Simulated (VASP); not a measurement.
# BaAuS (P1) in VASP: a series of runs

The runs below take BaAuS through single point, with PBE.

Everything below comes from runs of VASP 6.6.1. Logs are shortened: lines on timing, memory, paths and dates and some standing lists are left out, and cuts for length are marked.

**1. Starting point**

The typed cell holds 6 atoms: a = 5.018 Å, b = 5.018 Å, c = 6.499 Å, α = 90.00°, β = 90.00°, γ = 102.47°.

The cell was built by a generator and needn't be a form met in nature.

**2. Single point, PBE**

The input, INCAR:

```
SYSTEM = BaAuS
ALGO     = Fast           ! electronic algorithm
EDIFF    = 1E-6           ! SCF threshold, eV
ENCUT    = 520            ! plane-wave cutoff, eV
GGA      = PE             ! functional
ISIF     = 2              ! what is computed and relaxed
ISMEAR   = 0              ! smearing method
LASPH    = .TRUE.         ! aspherical terms in the spheres
LCHARG   = .FALSE.        ! write CHGCAR
LREAL    = .FALSE.        ! projectors in reciprocal space
LWAVE    = .FALSE.        ! write WAVECAR
NBANDS   = 36             ! bands
NELM     = 60             ! most SCF steps
PREC     = Accurate       ! precision mode
SIGMA    = 0.1            ! smearing width, eV
```

The input, KPOINTS:

```
k-points
0
G
  3 3 3
  0 0 0
```

The input, POSCAR:

```
BaAuS
1.0
    3.1420030000      3.9125520000      0.0000000000
    3.1420030000     -3.9125520000      0.0000000000
    0.0000000000      0.0000000000     -6.4993220000
Ba Au S
2 2 2
Direct
    0.3724406675      0.6265924334      0.7488245697
    0.6260249995      0.3720201965      0.2505256702
    0.0002099433     -0.0004826992      0.0006479137
    0.0006988535      0.0017689990      0.4995904188
    0.7932294647      0.2086394069      0.7512358981
    0.2077586101      0.7894002087      0.2500823932
```

Potentials or basis: VASP PAW PBE potentials, release 64 (Ba_sv, Au, S).

Launch:

```bash
$ cat potpaw_PBE.64/Ba_sv/POTCAR potpaw_PBE.64/Au/POTCAR potpaw_PBE.64/S/POTCAR > POTCAR
$ mpirun -np 1 vasp_std > vasp.out
```

OUTCAR:

```text
SYSTEM = BaAuS
   EDIFF = 1E-6
   ENCUT = 520
   GGA = PE
   ISIF = 2
   ISMEAR = 0
   LASPH = .TRUE.
   LREAL = .FALSE.
   NELM = 60
   PREC = Accurate

 ion  position               nearest neighbor table
   1  0.372  0.627  0.749-   5 3.20   5 3.21   5 3.28   4 3.34   3 3.34   6 3.49   6 3.50   4 3.66
                             3 3.68   4 3.68   3 3.68   2 3.80   2 3.82
   2  0.626  0.372  0.251-   6 3.20   6 3.21   6 3.27   4 3.33   3 3.34   5 3.49   5 3.50   4 3.66
                             3 3.67   3 3.68   4 3.68   1 3.80   1 3.82
   3  0.000  1.000  0.001-   5 2.30   6 2.30   4 3.24   4 3.26   2 3.34   1 3.34   2 3.67   2 3.68
                             1 3.68   1 3.68
   4  0.001  0.002  0.500-   5 2.30   6 2.31   3 3.24   3 3.26   2 3.33   1 3.34   2 3.66   1 3.66
                             1 3.68   2 3.68
   5  0.793  0.209  0.751-   3 2.30   4 2.30   1 3.20   1 3.21   1 3.28   2 3.49   2 3.50
   6  0.208  0.789  0.250-   3 2.30   4 2.31   2 3.20   2 3.21   2 3.27   1 3.49   1 3.50

  LATTYP: Found a base centered orthorhombic cell.
 ALAT       =     6.2840060000
 B/A-ratio  =     1.2452413317
 C/A-ratio  =     1.0342641302

  Lattice vectors:

 A1 = (   3.1420030000,   3.9125520000,   0.0000000000)
 A2 = (   3.1420030000,  -3.9125520000,   0.0000000000)
 A3 = (   0.0000000000,   0.0000000000,  -6.4993220000)

Analysis of symmetry for initial positions (statically):
=====================================================================
 Subroutine PRICEL returns:
 Original cell was already a primitive cell.

 Routine SETGRP: Setting up the symmetry group for a
 base centered orthorhombic supercell.

 Subroutine GETGRP returns: Found  1 space group operations
 (whereof  1 operations were pure point group operations)
 out of a pool of  8 trial point group operations.

The static configuration has the point symmetry C_1 .

Analysis of symmetry for dynamics (positions and initial velocities):
=====================================================================
 Subroutine PRICEL returns:
 Original cell was already a primitive cell.

 Routine SETGRP: Setting up the symmetry group for a
 base centered orthorhombic supercell.

 Subroutine GETGRP returns: Found  1 space group operations
 (whereof  1 operations were pure point group operations)
 out of a pool of  8 trial point group operations.

The dynamic configuration has the point symmetry C_1 .

 Subroutine INISYM returns: Found  1 space group operations
 (whereof  1 operations are pure point group operations),
 and found     1 'primitive' translations

----------------------------------------------------------------------------------------

                                     Primitive cell

  volume of cell :     159.7956

  direct lattice vectors                    reciprocal lattice vectors
     3.142003000  3.912552000  0.000000000     0.159134157  0.127793829  0.000000000
     3.142003000 -3.912552000  0.000000000     0.159134157 -0.127793829  0.000000000
     0.000000000  0.000000000 -6.499322000     0.000000000  0.000000000 -0.153862203

  length of vectors
     5.017992228  5.017992228  6.499322000     0.204095425  0.204095425  0.153862203

  position of ions in fractional coordinates (direct lattice)
     0.372440668  0.626592433  0.748824570
     0.626024999  0.372020197  0.250525670
     0.000209943  0.999517301  0.000647914
     0.000698853  0.001768999  0.499590419
     0.793229465  0.208639407  0.751235898
     0.207758610  0.789400209  0.250082393

  ion indices of the primitive-cell ions
   primitive index   ion index
                 1           1
                 2           2
                 3           3
                 4           4
                 5           5
                 6           6

----------------------------------------------------------------------------------------

 KPOINTS: k-points

Automatic generation of k-mesh.
 Grid dimensions read from file:
 generate k-points for:    3    3    3

 Generating k-lattice:

  Cartesian coordinates                     Fractional coordinates (reciprocal lattice)
     0.053044719  0.042597943  0.000000000     0.333333333  0.000000000  0.000000000
     0.053044719 -0.042597943  0.000000000     0.000000000  0.333333333  0.000000000
     0.000000000  0.000000000 -0.051287401     0.000000000  0.000000000  0.333333333

  Length of vectors
     0.068031808  0.068031808  0.051287401

  Shift w.r.t. Gamma in fractional coordinates (k-lattice)
     0.000000000  0.000000000  0.000000000

 Subroutine IBZKPT returns following result:
 ===========================================

 Found     14 irreducible k-points:

 Following reciprocal coordinates:
            Coordinates               Weight
  0.000000  0.000000  0.000000      1.000000
  0.333333  0.000000  0.000000      2.000000
  0.000000  0.333333  0.000000      2.000000
  0.333333  0.333333  0.000000      2.000000
 -0.333333  0.333333  0.000000      2.000000
  0.000000  0.000000  0.333333      2.000000
  0.333333  0.000000  0.333333      2.000000
 -0.333333 -0.000000  0.333333      2.000000
  0.000000  0.333333 -0.333333      2.000000
 -0.000000 -0.333333 -0.333333      2.000000
  0.333333  0.333333  0.333333      2.000000
 -0.333333 -0.333333  0.333333      2.000000
 -0.333333  0.333333  0.333333      2.000000
  0.333333 -0.333333  0.333333      2.000000
   k-points           NKPTS =     14   k-points in BZ     NKDIM =     14   number of bands    NBANDS=     36
   number of dos      NEDOS =    301   number of ions     NIONS =      6
   total plane-waves  NPLWV =  76800
   dimension x,y,z NGX =    40 NGY =   40 NGZ =   48
   dimension x,y,z NGXF=    80 NGYF=   80 NGZF=   96
   ions per type =               2   2   2
   NGX,Y,Z   is equivalent  to a cutoff of  13.25, 13.25, 12.28 a.u.
   NGXF,Y,Z  is equivalent  to a cutoff of  26.50, 26.50, 24.56 a.u.
 SYSTEM =  BaAuS
   PREC   = accura    normal or accurate (medium, high low for compatibility)
   ISTART =      0    job   : 0-new  1-cont  2-samecut
   ICHARG =      2    charge: 1-file 2-atom 10-const
   ISPIN  =      1    spin polarized calculation?
   LNONCOLLINEAR =      F non collinear calculations
   LSORBIT =      F    spin-orbit coupling
   LASPH  =      T    aspherical Exc in radial PAW
   ENCUT  =  520.0 eV  38.22 Ry    6.18 a.u.   9.33  9.33 12.08*2*pi/ulx,y,z
   NELM   =     60;   NELMIN=  2; NELMDL= -5     # of ELM steps
   EDIFF  = 0.1E-05   stopping-criterion for ELM
   LREAL  =      F    real-space projection
   EDIFFG = 0.1E-04   stopping-criterion for IOM
   NSW    =      0    number of steps for IOM
   IBRION =     -1    ionic relax: 0-MD 1-quasi-New 2-CG
   NFREE  =      0    steps in history (QN), initial steepest desc. (CG)
   ISIF   =      2    stress and relaxation
   ISYM   =      2    0-nonsym 1-usesym 2-fastsym
   POTIM  = 0.5000    time-step for ionic-motion
   TEBEG  =    0.0;   TEEND  =   0.0 temperature during run
   PSTRESS=    0.0 pullay stress
   NELECT =      54.0000    total number of electrons
   NUPDOWN=      -1.0000    fix difference up-down
   EMIN   =  10.00;   EMAX   =-10.00  energy-range for DOS
   EFERMI =   0.00;   METHOD = LEGACY
   ISMEAR =     0;   SIGMA  =   0.10  broadening in eV -4-tet -1-fermi 0-gaus
   EFERMI_NEDOS =   21; number of points for ismear=-14 and -15
   IALGO  =     68    algorithm
   IMIX   =      4    mixing-type and parameters
     AMIX     =   0.40;   BMIX     =  1.00
     AMIX_MAG =   1.60;   BMIX_MAG =  1.00
  volume/ion in A,a.u.               =      26.63       179.73
  Fermi-wavevector in a.u.,A,eV,Ry     =   1.140297  2.154848 17.691333  1.300276
  Thomas-Fermi vector in A             =   2.276999
   LORBIT       =      0    0 simple, 1 ext, 2 COOP (PROOUT), +10 PAW based schemes
   GGA     = PE    functional components
   LHFCALC =     F    Hartree Fock is set to
   AEXX    =    0.0000 exact exchange contribution
   IVDW    =     0    specifies the selected vdW correction
   LEPSILON=     F    determine dielectric tensor
   LRPA    =     F    only Hartree local field effects (RPA)
 non-spin polarized calculation
 RMM-DIIS sequential band-by-band and
 Gauss-broadening in eV      SIGMA  =   0.10
  energy-cutoff  :      520.00
  volume of cell :      159.80
 maximum number of plane-waves:      4313
 NGX is ok and might be reduce to    40
   NGX = 19   NGY = 19   NGZ = 25

 number of electron      53.9999990 magnetization

 Free energy of the ion-electron system (eV)
  ---------------------------------------------------
  ext. energy  EPLUGINS =         0.00000000
  ---------------------------------------------------
  free energy    TOTEN  =       -23.56627634 eV

  energy without entropy =      -23.53895716  energy(sigma->0) =      -23.55261675

 E-fermi :   5.7254     XC(G=0):  -9.7362

 val. band max:        5.7049520139   @ k =   0.0000   0.0000   0.0000
 cond. band min:       5.7495357313   @ k =   0.3333  -0.3333   0.3333
 fundamental gap:      0.0445837174
 Fermi energy:         5.7254154146

 k-point     1 :       0.0000    0.0000    0.0000
  band No.  band energies     occupation
      1     -22.9827      2.00000
      2     -22.8765      2.00000
      3      -9.4480      2.00000
      4      -8.7436      2.00000
      5      -8.6572      2.00000
      6      -8.3107      2.00000
[... 28 lines left out ...]
     35       8.5275      0.00000
     36       9.1258      0.00000

 k-point     2 :       0.3333    0.0000    0.0000
  band No.  band energies     occupation
      1     -22.9741      2.00000
      2     -22.8778      2.00000
      3      -9.7695      2.00000
      4      -9.0029      2.00000
      5      -8.6712      2.00000
      6      -8.3103      2.00000
[... 28 lines left out ...]
     35       9.3307      0.00000
     36       9.5834      0.00000
[... 427 lines left out ...]
     35       9.1253      0.00000
     36       9.6127      0.00000

 k-point    14 :       0.3333   -0.3333    0.3333
  band No.  band energies     occupation
      1     -22.9458      2.00000
      2     -22.9011      2.00000
      3      -9.4573      2.00000
      4      -9.1083      2.00000
      5      -8.3648      2.00000
      6      -8.3033      2.00000
[... 28 lines left out ...]
     35       9.1249      0.00000
     36       9.5937      0.00000

------------------------ aborting loop because EDIFF is reached ----------------------------------------

  FORCE on cell =-STRESS in cart. coord.  units (eV):
  Direction    XX          YY          ZZ          XY          YZ          ZX
  --------------------------------------------------------------------------------------
  -------------------------------------------------------------------------------------
  Total       -0.0850501      6.7132466      5.9381355     -0.0050737     -0.0514738      0.0009835
  in kB       -0.8527482     67.3098183     59.5382301     -0.0508710     -0.5160975      0.0098612
  external PRESSURE =      41.9984334 kB  Pullay stress =       0.0000000 kB

 VOLUME and BASIS-vectors are now :
 -----------------------------------------------------------------------------
  energy-cutoff  :      520.00
  volume of cell :      159.80
      direct lattice vectors                 reciprocal lattice vectors
     3.142003000  3.912552000  0.000000000     0.159134157  0.127793829  0.000000000
     3.142003000 -3.912552000  0.000000000     0.159134157 -0.127793829  0.000000000
     0.000000000  0.000000000 -6.499322000     0.000000000  0.000000000 -0.153862203

 POSITION                                       TOTAL-FORCE (eV/Angst)
 -----------------------------------------------------------------------------------
      3.13897     -0.99438     -4.86685         0.020822     -0.138970     -0.026325
      3.13586      0.99381     -1.62825         0.003024      0.147704      0.013605
      3.14115     -3.90984     -0.00421         0.003456      0.026544     -0.020692
      0.00775     -0.00419     -3.24700        -0.004425      0.038632      0.013836
      3.14788      2.28724     -4.88252        -0.027336     -1.410729      0.033828
      3.13308     -2.27570     -1.62537         0.004458      1.336818     -0.014253
 -----------------------------------------------------------------------------------
    total drift:                                0.000139      0.000012     -0.000104

  FREE ENERGIE OF THE ION-ELECTRON SYSTEM (eV)
  ---------------------------------------------------
  free  energy   TOTEN  =       -23.5662763376 eV

  energy  without entropy=      -23.5389571595  energy(sigma->0) =      -23.55261675
```

Run time: 1.7 min. Hardware: 1 thread of Intel Xeon Platinum 8488C (Sapphire Rapids), shared host; peak memory 0.3 GiB.

What came out:

```
Free energy            : -23.5663 eV
Pressure               : 4.2 GPa
Largest force          : 1.411 eV/Å
Band gap on the k mesh : none (metal or under the smearing width)
```

Forces on the atoms (eV/Å):
```
Ba   0.021 -0.139 -0.026
Ba   0.003  0.148  0.014
Au   0.003  0.027 -0.021
Au  -0.004  0.039  0.014
S   -0.027 -1.411  0.034
S    0.004  1.337 -0.014
```

Stress tensor (GPa, compression positive):
```
-0.09 -0.01  0.00
-0.01  6.73 -0.05
 0.00 -0.05  5.95
```

Levels at points of the mesh, in eV from the Fermi level:
| k point | band 25 | band 26 | band 27 | band 28 | band 29 | band 30 |
| --- | --- | --- | --- | --- | --- | --- |
| (0.00, 0.00, 0.00) | -3.21 | -2.53 | -0.67 | -0.61 | -0.02 | 0.99 |

Caveat: the k mesh is coarse (spacing up to 0.43 Å⁻¹), so the values aren't converged; forces of over 1 eV/Å show positions far from the minimum, so gaps and moduli don't describe the material at rest. The run has no spin-orbit coupling, so splittings on Au, Ba are missing.

**3. Single point, PBE**

The input, INCAR:

```
SYSTEM = BaAuS
ALGO = Normal ; EDIFF = 1E-6
ENCUT = 520 ; GGA = PE
ISIF = 2 ; ISMEAR = 0
LASPH = .TRUE. ; LCHARG = .FALSE.
LREAL = .FALSE. ; LWAVE = .FALSE.
NBANDS = 36 ; NELM = 60
PREC = Accurate ; SIGMA = 0.1
```

KPOINTS is that of step 2.

The input, POSCAR:

```
BaAuS
1.0
    3.1420030000      3.9125520000      0.0000000000
    3.1420030000     -3.9125520000      0.0000000000
    0.0000000000      0.0000000000     -6.4993220000
Ba Au S
2 2 2
Direct
    0.3718667301      0.6262045639      0.7476524474
    0.6250688089      0.3710228562      0.2510497249
    0.0004222496     -0.0009671249      0.0012978277
    0.0014002002      0.0035348683      0.4991796067
    0.7937548570      0.2099532871      0.7524526404
    0.2081741539      0.7861473029      0.2501730180
```

Potentials or basis: VASP PAW PBE potentials, release 64 (Ba_sv, Au, S).

Launch:

```bash
$ cat potpaw_PBE.64/Ba_sv/POTCAR potpaw_PBE.64/Au/POTCAR potpaw_PBE.64/S/POTCAR > POTCAR
$ mpirun -np 1 vasp_std > vasp.out
```

It took 68 s on 1 thread of Intel Xeon Platinum 8488C (Sapphire Rapids), shared host; peak memory 0.3 GiB.

The run converged. Its results:

* Free energy: -23.5877 eV
* Pressure: 4.0 GPa
* Largest force: 1.356 eV/Å
* Band gap on the k mesh: none (metal or under the smearing width)

Forces on the atoms (eV/Å):
```
Ba   0.041 -0.145 -0.053
Ba   0.006  0.163  0.028
Au   0.007  0.051 -0.039
Au  -0.009  0.076  0.025
S   -0.056 -1.354  0.062
S    0.010  1.209 -0.023
```

Stress tensor (GPa, compression positive):
```
-0.07 -0.01  0.00
-0.01  6.58 -0.09
 0.00 -0.09  5.63
```

Levels at points of the mesh, in eV from the Fermi level:
```csv
k point,band 23,band 24,band 25,band 26,band 27,band 28,band 29,band 30,band 31,band 32
"(0.00, 0.00, 0.00)",-4.31,-3.70,-3.19,-2.54,-0.66,-0.60,-0.03,1.00,2.01,2.34
```

Caveat: the k mesh is coarse (spacing up to 0.43 Å⁻¹), so the values aren't converged; forces of over 1 eV/Å show positions far from the minimum, so gaps and moduli don't describe the material at rest.
